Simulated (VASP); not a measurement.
Runs of VASP 6.6.1 on Li2GaSb. It takes space group P6/mmm (No. 191, hexagonal). The conventional cell has a = 4.840 Å, b = 4.840 Å, c = 5.151 Å, α = 90.00°, β = 90.00°, γ = 120.00°. Li (site symmetry -6m2) is surrounded by 3 Ga at 2.79 Å and 3 Li at 2.79 Å. Ga (site symmetry 6/mmm) has 2 Sb at 2.58 Å and 6 Li at 2.79 Å as nearest neighbours. Around Sb (site symmetry 6/mmm) lie 2 Ga at 2.58 Å. The cell was built by a generator and needn't be a form met in nature.

| level | gap on the mesh (eV) | pressure (GPa) | relaxed volume (Å³/atom) |
| --- | --- | --- | --- |
| BLYP+D3 | none | 0.0 | (a) |
| BLYP | none | 0.0 | 28.40 |
| BLYP+D3(BJ) | none | 0.0 | 23.04 |
| BLYP+D4 | none | 0.0 | 25.57 |

Alike in all rows: task relaxation of cell and atoms; potentials or basis VASP PAW PBE potentials, release 64 (Li_sv, Ga_d, Sb); no spin polarisation; cell relaxed; k mesh 5 × 5 × 4; cutoff (eV) 600; smearing fermi-dirac 0.05 eV.

Task: Fill in the values left out.

Result: (a) 26.36.

Caveats: the cutoff is under 1.25 times the usual one of these potentials, so pressure, stress and relaxed cells hold a basis-set (Pulay) error; the PAW data sets were made with another functional, which shifts forces and pressure a little; pairwise dispersion overbinds metals, which lowers pressure and volume (some runs).

A k mesh can miss the band edges, and the runs leave out spin-orbit coupling on Ga, Sb.

A gap of «none» marks a metal or a gap under the smearing width.

Not every run made on this cell is shown here.

Wall-clock times with 4 atoms in the input: BLYP+D3 cell relaxation, 3 min; BLYP cell relaxation, 3.2 min; BLYP+D4 cell relaxation, 3.9 min; BLYP+D3(BJ) cell relaxation, 3.9 min. They ran on one MPI rank of Intel Xeon 6975P-C (Granite Rapids). Launch command: `mpirun -np 1 vasp_std > vasp.out`. This isn't a like-for-like benchmark. The hosts were shared with other jobs, which can slow a run.
